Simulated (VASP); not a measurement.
Computed with PBE GGA, VASP's PBE PAW potentials (set 64) (plane waves; VASP).

VASP ran on this input.

INCAR:
```
ALGO=Normal
EDIFF=1E-7
ENCUT=480
GGA=PE
ISIF=2
ISMEAR=0
LASPH=.TRUE.
LCHARG=.FALSE.
LMAXMIX=4
LREAL=.FALSE.
LWAVE=.FALSE.
NELM=100
PREC=Accurate
SIGMA=0.05
SYSTEM=AlSb
```

### POSCAR
```
AlSb
1
    0.0000000000     3.1158353982     3.1158353982
    3.1158353982     0.0000000000     3.1158353982
    3.1158353982     3.1158353982     0.0000000000
Al Sb
1 1
Direct
  0.0000000000   0.0000000000   0.0000000000
  0.2379647044   0.2620352956   0.2379647044
```

**KPOINTS**
```
Regular mesh
0
gamma
  8 8 8
```

POTCAR, in this order: Al Sb (PBE.64 set). Program: vasp_std.

Q: What will the output report for the number of irreducible k-points (NKPTS), number of bands (NBANDS), largest plane-wave count, number of space-group operations, FFT grid (NGX, NGY, NGZ)?

A: 
```
Item                                           Value
--------------------------------------  ------------
number of irreducible k-points (NKPTS)            95
number of bands (NBANDS)                           8
largest plane-wave count                        1459
number of space-group operations                   4
FFT grid (NGX, NGY, NGZ)                32 × 32 × 32
```

The compound is AlSb in the zinc blende structure. This cell was strained or had an atom moved on purpose.
